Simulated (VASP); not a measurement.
**BiAsP2 with SCAN: from relaxation to properties**

Aim: relax BiAsP2, then compute properties on the relaxed cell. The steps: rough relaxation of the start cell, relaxing cell and atoms (SCAN), density, ELF and potential (SCAN), bands along the symmetry lines (SCAN), total and projected DOS (SCAN) and zone-centre phonons (SCAN). The cell is invented: it takes the structure of a Materials Project entry for AsP (space group 160 there), with some of its atoms replaced by other elements, volume scaled by an estimate. It may not be a known or stable phase.

Main program and level: VASP 6.6.1; SCAN; plane waves and PAW (Bi_d, As, P); invented cell.

### Step 1. The starting structure

Before any relaxation, the start is as follows. It takes space group Cm (No. 8, monoclinic). The conventional cell has a = 7.111 Å, b = 3.752 Å, c = 6.499 Å, α = 90.00°, β = 107.74°, γ = 90.00°. Bi has 3 P at 2.49 Å nearest. Nearest to As lie 3 P at 2.49 Å. Nearest to P lie 1 As at 2.49 Å and 2 Bi at 2.49 Å. P has 1 Bi at 2.49 Å and 2 As at 2.49 Å nearest. It derives from AsP. it takes the structure of a Materials Project entry for AsP (space group 160 there), with some of its atoms replaced by other elements, volume scaled by an estimate. Farther neighbours are not listed.

Structure file:

```xyz
4
Lattice="3.5556 -1.8761 0.0000 3.5556 1.8761 0.0000 -1.9797 0.0000 6.1900" Properties=species:S:1:pos:R:3 pbc="T T T"
Bi    4.7670    0.0000    3.7990
As    2.2013    0.0000    0.7040
P     0.3645    0.0000    2.3909
P     2.9302    0.0000    5.4859
```

### Step 2. Rough relaxation of the start cell

The start is only an estimate, so a cheap relaxation brings it near a minimum before any careful run. SCAN adds the kinetic-energy density; it is numerically more delicate than r2SCAN.

INCAR reads:

```
SYSTEM = BiAsP2
PREC = Normal
ENCUT = 400
EDIFF = 1E-05
NELM = 60
ISMEAR = 0
SIGMA = 0.05
LREAL = .FALSE.
ALGO = Normal
METAGGA = SCAN
LASPH = .TRUE.
NBANDS = 21
LORBIT = 11
LWAVE = .FALSE.
LCHARG = .FALSE.
KPAR = 2
IBRION = 2
NSW = 40
ISIF = 3
EDIFFG = -0.04
```

POSCAR reads:

```
BiAsP2
1.0
    3.5556080000     -1.8760580000      0.0000000000
    3.5556080000      1.8760580000      0.0000000000
   -1.9797420000      0.0000000000      6.1899700000
Bi As P
1 1 2
Direct
    0.8412155000      0.8412155000      0.6137385000
    0.3412155000      0.3412155000      0.1137385000
    0.1587845000      0.1587845000      0.3862615000
    0.6587845000      0.6587845000      0.8862615000
```

KPOINTS reads:

```
Automatic mesh
0
Gamma
5 5 3
0 0 0
```

Potentials, in the order of the species: Bi_d, As and P (PBE family, release 64).

Started as:

```
$ mpirun -np 2 vasp_std
```

Log:

```text
[banner, memory and clock lines left out]
running    2 mpi-ranks, on    1 nodes
 distrk:  each k-point on    1 cores,    2 groups
 distr:  one band on    1 cores,    1 groups

 POSCAR found type information on POSCAR BiAsP
 POSCAR found :  3 types and       4 ions
|                                                                             |
|               ----> ADVICE to this user running VASP <----                  |
|                                                                             |
|     You enforced a specific xc type in the INCAR file but a different       |
|     [... a line on the potential file left out ...]
|     I HOPE YOU KNOW WHAT YOU ARE DOING!                                     |
|                                                                             |

 LDA part: xc-table for (None), standard interpolation
 POSCAR, INCAR and KPOINTS ok, starting setup
 FFT: planning ... GRIDC
 FFT: planning ... GRID_SOFT
 FFT: planning ... GRID
 WAVECAR not read
 entering main loop
       N       E                     dE             d eps       ncg     rms          rms(c)
DAV:   1     0.117844039148E+03    0.11784E+03   -0.12741E+04  1008   0.124E+03
DAV:   2    -0.104136401304E+03   -0.22198E+03   -0.21197E+03  1095   0.330E+02
DAV:   3    -0.123707448807E+03   -0.19571E+02   -0.18653E+02  1282   0.103E+02
DAV:   4    -0.124350944636E+03   -0.64350E+00   -0.63659E+00  1246   0.197E+01
DAV:   5    -0.124371209048E+03   -0.20264E-01   -0.20257E-01  1372   0.360E+00    0.661E+00
DAV:   6    -0.118201404644E+03    0.61698E+01   -0.16584E+00  1220   0.177E+01    0.407E+00
DAV:   7    -0.118200247146E+03    0.11575E-02   -0.26693E-01  1078   0.463E+00    0.177E+00
DAV:   8    -0.118212231455E+03   -0.11984E-01   -0.30018E-02  1233   0.157E+00    0.332E-01
DAV:   9    -0.118211441717E+03    0.78974E-03   -0.50092E-03  1201   0.513E-01    0.158E-01
DAV:  10    -0.118211447040E+03   -0.53230E-05   -0.67920E-04  1211   0.210E-01    0.586E-02
DAV:  11    -0.118211400934E+03    0.46107E-04   -0.10495E-04  1167   0.781E-02    0.257E-02
DAV:  12    -0.118211389315E+03    0.11618E-04   -0.36547E-05  1128   0.527E-02    0.129E-02
DAV:  13    -0.118211384855E+03    0.44603E-05   -0.34450E-06   604   0.164E-02
   1 F= -.11821138E+03 E0= -.11821091E+03  d E =-.118211E+03
 curvature:   0.00 expect dE= 0.000E+00 dE for cont linesearch  0.000E+00
 trial: gam= 0.00000 g(F)=  0.890E+00 g(S)=  0.104E+01 ort = 0.000E+00 (trialstep = 0.100E+01)
 search vector abs. value=  0.193E+01
 bond charge predicted
       N       E                     dE             d eps       ncg     rms          rms(c)
DAV:   1    -0.122858548611E+03   -0.46472E+01   -0.40183E+02  1395   0.291E+02    0.128E+01
DAV:   2    -0.119684117296E+03    0.31744E+01   -0.23234E+01  1203   0.527E+01    0.642E+00
DAV:   3    -0.118478158511E+03    0.12060E+01   -0.58166E+00  1343   0.256E+01    0.109E+00
DAV:   4    -0.118510647417E+03   -0.32489E-01   -0.30865E-01  1116   0.400E+00    0.803E-01
DAV:   5    -0.118517244015E+03   -0.65966E-02   -0.52332E-02  1350   0.181E+00    0.418E-01
DAV:   6    -0.118521306467E+03   -0.40625E-02   -0.24723E-02  1149   0.138E+00    0.185E-01
DAV:   7    -0.118524151189E+03   -0.28447E-02   -0.10303E-02  1311   0.799E-01    0.108E-01
DAV:   8    -0.118524742668E+03   -0.59148E-03   -0.12222E-03  1322   0.315E-01    0.576E-02
DAV:   9    -0.118525240154E+03   -0.49749E-03   -0.11722E-03  1141   0.283E-01    0.298E-02
DAV:  10    -0.118525219497E+03    0.20656E-04   -0.11826E-04  1269   0.974E-02    0.167E-02
DAV:  11    -0.118525299810E+03   -0.80313E-04   -0.13884E-04  1306   0.931E-02    0.639E-03
DAV:  12    -0.118525296563E+03    0.32474E-05   -0.12507E-05   601   0.298E-02
   2 F= -.11852530E+03 E0= -.11852491E+03  d E =-.313912E+00
[... from here on, the cycles between the ionic steps are left out ...]
   3 F= -.11873487E+03 E0= -.11873450E+03  d E =-.523490E+00
   4 F= -.11873508E+03 E0= -.11873471E+03  d E =-.523699E+00
   5 F= -.11884760E+03 E0= -.11884723E+03  d E =-.112521E+00
   6 F= -.11886255E+03 E0= -.11886217E+03  d E =-.127462E+00
   7 F= -.11886267E+03 E0= -.11886230E+03  d E =-.127591E+00
   8 F= -.11886883E+03 E0= -.11886846E+03  d E =-.615942E-02
   9 F= -.11886896E+03 E0= -.11886858E+03  d E =-.628509E-02
  10 F= -.11887334E+03 E0= -.11887296E+03  d E =-.437776E-02
  11 F= -.11887436E+03 E0= -.11887398E+03  d E =-.539632E-02
  12 F= -.11887444E+03 E0= -.11887406E+03  d E =-.547838E-02
  13 F= -.11887716E+03 E0= -.11887678E+03  d E =-.272172E-02
  14 F= -.11887769E+03 E0= -.11887731E+03  d E =-.325140E-02
  15 F= -.11887766E+03 E0= -.11887729E+03  d E =-.322384E-02
  16 F= -.11887858E+03 E0= -.11887820E+03  d E =-.918601E-03
  17 F= -.11887867E+03 E0= -.11887830E+03  d E =-.101296E-02
  18 F= -.11887924E+03 E0= -.11887886E+03  d E =-.566089E-03
  19 F= -.11887931E+03 E0= -.11887894E+03  d E =-.640220E-03
 curvature:  -1.58 expect dE=-0.325E-03 dE for cont linesearch -0.167E-06
 trial: gam= 0.31023 g(F)=  0.194E-03 g(S)=  0.118E-04 ort =-0.961E-05 (trialstep = 0.156E+01)
 search vector abs. value=  0.284E-03
 bond charge predicted
       N       E                     dE             d eps       ncg     rms          rms(c)
DAV:   1    -0.118879418712E+03   -0.11209E-03   -0.21229E-02  1023   0.106E+00    0.718E-02
DAV:   2    -0.118879516287E+03   -0.97574E-04   -0.14070E-03  1244   0.303E-01    0.304E-02
DAV:   3    -0.118879497150E+03    0.19137E-04   -0.10083E-04  1218   0.103E-01    0.182E-02
DAV:   4    -0.118879497187E+03   -0.36693E-07   -0.13005E-05   674   0.414E-02
  20 F= -.11887950E+03 E0= -.11887912E+03  d E =-.182254E-03
 trial-energy change:   -0.000182  1 .order   -0.000188   -0.000316   -0.000060
 step:   1.9246(harm=  1.9246)  dis= 0.00480  next Energy=  -118.879510 (dE=-0.195E-03)
 reached required accuracy - stopping structural energy minimisation
```

Run time: 8.1 min. Hardware: 2 MPI ranks of AMD EPYC 7R43, shared host; peak memory 0.25 GiB; 16 min of CPU time.

Lines that name or quote the potential files are left out of all logs, and their timing lines are given in words.

OUTCAR, selected parts (step 2):

```text
ion  position               nearest neighbor table
   1  0.841  0.841  0.614-   4 2.49   3 2.49   3 2.49   3 3.05   4 3.05   4 3.05
   2  0.341  0.341  0.114-   3 2.49   4 2.49   4 2.49
   3  0.159  0.159  0.386-   2 2.49   1 2.49   1 2.49   1 3.05
   4  0.659  0.659  0.886-   1 2.49   2 2.49   2 2.49   1 3.05   1 3.05

  LATTYP: Found a base centered monoclinic cell.
 ALAT       =     7.1112160000
 B/A-ratio  =     0.5276335299
 C/A-ratio  =     0.9138879037
 COS(beta)  =    -0.3046293876

 Subroutine GETGRP returns: Found  2 space group operations
 (whereof  2 operations were pure point group operations)

The static configuration has the point symmetry C_1h.

 Found     24 irreducible k-points:

   k-points           NKPTS =     24   k-points in BZ     NKDIM =     24   number of bands    NBANDS=     21

   dimension x,y,z NGX =    20 NGY =   20 NGZ =   32
   dimension x,y,z NGXF=    40 NGYF=   40 NGZF=   64

   ENCUT  =  400.0 eV  29.40 Ry    5.42 a.u.   6.56  6.56 10.60*2*pi/ulx,y,z

   NELECT =      30.0000    total number of electrons

 k-points in reciprocal lattice and weights: Automatic mesh
   0.00000000  0.00000000  0.00000000       0.013
   0.20000000 -0.00000000  0.00000000       0.053
   0.40000000 -0.00000000  0.00000000       0.053
   0.20000000  0.20000000  0.00000000       0.027
   0.40000000  0.20000000  0.00000000       0.053
  -0.40000000  0.20000000 -0.00000000       0.053
  -0.20000000  0.20000000  0.00000000       0.027
   0.40000000  0.40000000  0.00000000       0.027
  -0.40000000  0.40000000  0.00000000       0.027
[...]
-0.20000000 -0.40000000  0.33333333       0.053
  -0.20000000 -0.20000000  0.33333333       0.027

 average (electrostatic) potential at core
       1-110.6437       2 -53.7770       3 -85.6351       4 -85.7490

 E-fermi :   6.4105

 k-point     1 :       0.0000    0.0000    0.0000
  band No.  band energies     occupation
    ...
     12       4.0035      2.00000
     13       4.5148      2.00000
     14       4.7501      2.00000
     15       5.8390      2.00000
     16       6.1065      2.00000
     17       7.0501      0.00000
     18       7.9377      0.00000
     19       8.5479      0.00000
     20       9.5444      0.00000
     21       9.5957      0.00000

 k-point     2 :       0.2000   -0.0000    0.0000
  band No.  band energies     occupation
    ...
     11       2.9723      2.00000
     12       3.3589      2.00000
     13       3.9360      2.00000
     14       4.3323      2.00000
     15       5.3732      2.00000
     16       7.7440      0.00000
     17       7.8609      0.00000
     18       8.2178      0.00000
     19       9.2501      0.00000
     20       9.6381      0.00000
    ...

 k-point     3 :       0.4000   -0.0000    0.0000
  band No.  band energies     occupation
    ...
     11       1.9943      2.00000
     12       2.5353      2.00000
     13       3.1195      2.00000
     14       3.3915      2.00000
     15       4.3551      2.00000
     16       8.9623      0.00000
     17       9.1125      0.00000
     18       9.3505      0.00000
     19       9.5705      0.00000
     20      10.2083      0.00000
    ...

  Total       -0.0166331     -0.0294292      0.0172792      0.0000000      0.0000000      0.0083282
  in kB       -0.2887883     -0.5109593      0.3000069      0.0000000      0.0000000      0.1445969
  external PRESSURE =      -0.1665802 kB  Pullay stress =       0.0000000 kB

  energy-cutoff  :      400.00
  volume of cell :       92.28
      direct lattice vectors                 reciprocal lattice vectors
     3.791956650 -1.931351616  0.026375488     0.131557378 -0.258886055  0.043226702
     3.791956650  1.931351616  0.026375488     0.131557378  0.258886055  0.043226702
    -2.065351111  0.000000000  6.285748557    -0.001104050  0.000000000  0.158727277

 POSITION                                       TOTAL-FORCE (eV/Angst)
 -----------------------------------------------------------------------------------
      5.20290      0.00000      3.91292         0.002063      0.000000      0.005271
      2.22392      0.00000      0.72975         0.003696      0.000000     -0.008265
      0.42692      0.00000      2.29447         0.000056      0.000000      0.016812
      3.18339      0.00000      5.73986        -0.005815      0.000000     -0.013818
 -----------------------------------------------------------------------------------
    total drift:                                0.025995      0.000000      0.039390

  FREE ENERGIE OF THE ION-ELECTRON SYSTEM (eV)
  ---------------------------------------------------
  free  energy   TOTEN  =      -118.8794971870 eV

  energy  without entropy=     -118.8787449342  energy(sigma->0) =     -118.87912106

 reached required accuracy - stopping structural energy minimisation

 total charge
# of ion       s       p       d       tot
------------------------------------------
    1        1.586   1.277   9.945  12.808
    2        1.308   1.316   0.060   2.685
    3        1.092   1.354   0.000   2.446
    4        1.089   1.343   0.000   2.432
--------------------------------------------------
tot          5.075   5.290  10.005  20.370

[... 3 further parts left out ...]
```

The k-mesh is coarse for a metal. This relaxation is a rough one on cheap settings, only to bring the start near its minimum. The PAW data sets were made with PBE, which is usual practice but a small mismatch for other functionals. After so large a change of volume the plane waves of the start cell no longer fit, so the final stress carries a basis-set error. The run keeps the 2 symmetry operations of its start, so it cannot find a distortion of lower symmetry.

The steps of the relaxation:

| step | energy less that of the first step (eV) | largest force (eV/Å) | pressure (GPa) | volume (Å³) |
| --- | --- | --- | --- | --- |
| 1 | 0.0000 | 2.6609 | 10.31 | 82.58 |
| 2 | -0.3139 | 1.1351 | -7.27 | 99.50 |
| 3 | -0.5235 | 1.0747 | -2.10 | 92.17 |
| 4 | -0.5237 | 1.0802 | -2.03 | 91.97 |
| 5 | -0.6362 | 0.3919 | -0.27 | 90.11 |
| 6 | -0.6512 | 0.2337 | 0.73 | 89.12 |
| 7 | -0.6513 | 0.2338 | 0.75 | 89.20 |
| 8 | -0.6574 | 0.1480 | -0.07 | 90.33 |
| 9 | -0.6576 | 0.1669 | -0.23 | 90.65 |
| 10 | -0.6620 | 0.1435 | 0.01 | 90.77 |
| 11 | -0.6630 | 0.1268 | 0.18 | 90.84 |
| 12 | -0.6631 | 0.1209 | 0.24 | 90.87 |
| 13 | -0.6658 | 0.0726 | -0.04 | 91.48 |
| 14 | -0.6663 | 0.0911 | -0.16 | 91.88 |
| 15 | -0.6663 | 0.0996 | -0.21 | 92.02 |
| 16 | -0.6672 | 0.0949 | 0.15 | 91.92 |
| 17 | -0.6673 | 0.0698 | 0.07 | 91.95 |
| 18 | -0.6679 | 0.0434 | 0.01 | 92.11 |
| 19 | -0.6679 | 0.0437 | 0.00 | 92.22 |
| 20 | -0.6681 | 0.0168 | -0.02 | 92.28 |

```csv
cell as run,before,after,change
a (Å),4.020,4.256,+5.9 %
b (Å),4.020,4.256,+5.9 %
c (Å),6.499,6.616,+1.8 %
α (°),105.63,105.80,+0.2 %
β (°),105.63,105.80,+0.2 %
γ (°),55.64,53.98,-3.0 %
volume (Å³/atom),20.65,23.07,+11.7 %
```

The atoms that moved most (Å, as changes of fractional coordinates times the final cell):

```csv
atom,dx,dy,dz,length
P3,0.020,0.000,-0.142,0.143
P4,0.018,0.000,0.134,0.135
As2,-0.129,0.000,-0.003,0.129
Bi1,0.091,0.000,0.011,0.091
```

Final coordinates:

```xyz
4
Lattice="3.7920 -1.9314 0.0264 3.7920 1.9314 0.0264 -2.0654 0.0000 6.2857" Properties=species:S:1:pos:R:3 pbc="T T T"
Bi    5.2029    0.0000    3.9129
As    2.2239    0.0000    0.7297
P     0.4269    0.0000    2.2945
P     3.1834    0.0000    5.7399
```

Numbers from this step:

| Property | Result |
| --- | --- |
| electrons | 30 |
| bands | 21 |
| irreducible k-points | 24 |
| symmetry operations | 2 |
| free energy (TOTEN) | -118.8795 eV |
| energy at zero smearing | -118.8791 eV |
| Fermi energy | 6.410 eV |
| pressure | -0.01666 GPa |
| metallic | yes |
| SCF cycles over all ionic steps | 126 |

It ends with a largest force of 0.017 eV/Å and a pressure of -0.02 GPa.

[end of part 1 of 4]

[Lines on the potential files, build, host, timing and source positions are cut from VASP's logs without a mark.]

[Logs are printed without paths, hosts, clocks, repeated set-up lines and the standing remarks that a program may print on its own settings, such as how far it seeks lower states.]

[Hosts, paths, dates, database ids (printed as entryN), source tags and the programs' standing remarks are cut or masked in the printed files.]

[A measured line is paired with the nearest computed mode of its activity, which favours agreement.]

[In band tables of VASP the shares of atoms and orbitals are scaled to a sum of 1 inside the atoms' spheres.]
